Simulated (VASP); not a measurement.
A run of VASP 6.6.1:

Contents of INCAR:

```
SYSTEM = TaF3
PREC = Accurate ; ENCUT = 520
EDIFF = 1E-6 ; ISMEAR = -1
SIGMA = 0.0857 ; LREAL = .False.
LASPH = .True. ; NELM = 100
ALGO = Normal ; ISIF = 2
LWAVE = .False. ; LCHARG = .False.
GGA = PE ; NBANDS = 24
```

KPOINTS

```
Automatic mesh
0
Gamma
  5 5 5
  0.5 0.5 0.5
```

POSCAR

```
TaF3
1.0
    4.0974251459     -0.3064817865      0.2972002458
   -0.3052309180      4.0975499838      0.2957331907
    0.3070705431      0.3068063530      4.0962269136
Ta F
1 3
Direct
    1.0010663330      0.0082908809     -0.0072578612
    0.5010596048      0.0082847455     -0.0072217679
    1.0010710059      0.5082897899      0.9927539642
    0.0010980563      0.0083005836      0.4927356650
```

Potentials or basis: VASP PAW PBE potentials, release 64 (Ta_pv, F).

Launch:

```console
$ cat potpaw_PBE.64/Ta_pv/POTCAR potpaw_PBE.64/F/POTCAR > POTCAR
$ mpirun -np 1 vasp_std > vasp.out
```

Hardware: 1 thread of Intel(R) Xeon(R) Platinum 8488C (Sapphire Rapids), on a shared host.

Problem. How long does it take, and how much memory?

Solution. Wall time 50 s on 1 thread of Intel(R) Xeon(R) Platinum 8488C (Sapphire Rapids), with other jobs on the host, peak memory 0.22 GiB. Counts: scf iterations 14, k points 63.
